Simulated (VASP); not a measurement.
Input:

```
CELL_PARAMETERS angstrom
      3.96308     0.00000     0.00000
      0.00000     2.84609     2.85617
      0.00000    -2.84609     2.85617
ATOMIC_POSITIONS crystal
  Nb 0.00000 0.99907 0.99907
  K  0.50000 0.51282 0.51282
  O  0.50000 0.03351 0.03351
  O  0.00000 0.53372 0.02889
  O  0.00000 0.02889 0.53372
```

All values below come from r2SCAN+rVV10, VASP's PBE PAW potentials (set 64) (plane waves; VASP). Run with 520 eV cut-off, 6×6×6 Γ-centred mesh, tetrahedra with Blöchl corrections, potentials Nb_sv K_sv O.

### Question
Estimate the energy per atom (σ→0), band gap (over mesh and band path) with the smallest direct gap where there is one.

### Answer

The band gap (over mesh and band path) is 2.40 eV and the smallest direct gap (over mesh and band path) is 3.30 eV. The energy per atom (σ→0) is -12.355 eV/atom.

Only differences to runs with the same potentials and settings are physical.

The structure comes from a measured KNbO3 entry (Amm2) of the Crystallography Open Database, whose conditions weren't checked. It was relaxed first.
